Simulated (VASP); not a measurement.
# ZnHSF: constrained RPA: how the levels kept from screening move one pair's Coulomb integrals

ZnHSF, molecule in box, 4 atoms in the cell. PBE, constrained RPA for the effective Coulomb interaction; PAW potentials F_GW, Zn_GW, S_GW, H_GW (PBE set).

Room added around the molecule (Å): 8; Target states: HOMO and LUMO; Empty bands asked for: 294; Cutoff of the response function (eV): 80.

## Input

INCAR.step1:
```
SYSTEM = ZnHSF
ALGO = Normal ; EDIFF = 1E-7
ENCUT = 490 ; GGA = PE
ISMEAR = -1 ; LASPH = .TRUE.
LCHARG = .FALSE. ; LWAVE = .TRUE.
NELM = 150 ; PREC = Accurate
SIGMA = 0.02
```

INCAR.step2, as INCAR.step1 but for:
```
- NELM = 150
+ LOPTICS = .TRUE.
+ NBANDS = 307
+ NELM = 40
+ NELMIN = 12
```

INCAR.step3:
```
SYSTEM = ZnHSF
ALGO = CRPA ; ENCUT = 490
ENCUTGW = 80 ; GGA = PE
ISMEAR = -1 ; LASPH = .TRUE.
LCHARG = .FALSE. ; LOCALIZED_BASIS = BLOCH
LWAVE = .FALSE. ; NBANDS = 308
NTARGET_STATES = 13 14 ; PREC = Accurate
PRECFOCK = Fast ; SIGMA = 0.02
```

INCAR.step4, as INCAR.step3 but for:
```
+ NCRPA_BANDS = 13 14
```

INCAR.step5 to INCAR.step6 change the same tag again: NCRPA_BANDS = 12 13 14 15, 10 11 12 13 14 15 16.

KPOINTS:
```
k-points
0
Gamma
  1 1 1
```

POSCAR:
```
ZnHSF
1.0
    9.4100000000      0.0000000000      0.0000000000
    0.0000000000      8.7500000000      0.0000000000
    0.0000000000      0.0000000000     11.8800000000
F Zn S H
1 1 1 1
Direct
    0.4253347500      0.5427828600      0.6632028600
    0.4343995800      0.5295942900      0.5166119500
    0.4421572800      0.5148628600      0.3367971400
    0.5746652500      0.4572171400      0.3376220500
```

Commands (each step's output is kept before the next begins):
```
cat potpaw_PBE.64/F_GW/POTCAR potpaw_PBE.64/Zn_GW/POTCAR potpaw_PBE.64/S_GW/POTCAR potpaw_PBE.64/H_GW/POTCAR > POTCAR
cp INCAR.step1 INCAR
mpirun -np 4 vasp_std > vasp.out
cp INCAR.step2 INCAR
mpirun -np 4 vasp_std > vasp.out
cp INCAR.step3 INCAR
mpirun -np 4 vasp_std > vasp.out
rm WFULL*.tmp
cp INCAR.step4 INCAR
mpirun -np 4 vasp_std > vasp.out
rm WFULL*.tmp
cp INCAR.step5 INCAR
mpirun -np 4 vasp_std > vasp.out
rm WFULL*.tmp
cp INCAR.step6 INCAR
mpirun -np 4 vasp_std > vasp.out
```

## Result

- Smallest screened Coulomb mean in the table (eV): 6.47
- Largest (eV): 6.57

The same integrals with different levels kept from screening:

| Transitions left out of the screening | Number of target states | Screened Coulomb mean (eV) | Screened exchange between states (eV) | Bare exchange between states (eV) |
|---|---|---|---|---|
| nothing | 2 | 6.47 | 0.14 | 0.20 |
| HOMO and LUMO (bands 13 to 14) | 2 | 6.47 | 0.15 | 0.20 |
| HOMO-1 to LUMO+1 (bands 12 to 15) | 2 | 6.53 | 0.15 | 0.20 |
| HOMO-3 to LUMO+2 (bands 10 to 16) | 2 | 6.57 | 0.15 | 0.20 |

Target levels:

| Band | Energy (eV) | Occupation |
|---|---|---|
| 13 | -6.18 | 1.00 |
| 14 | -2.00 | 0.00 |

VASP 6.6.1 took 162 s on 4 cores (AMD EPYC 7R13 (Zen 3)), a shared host.
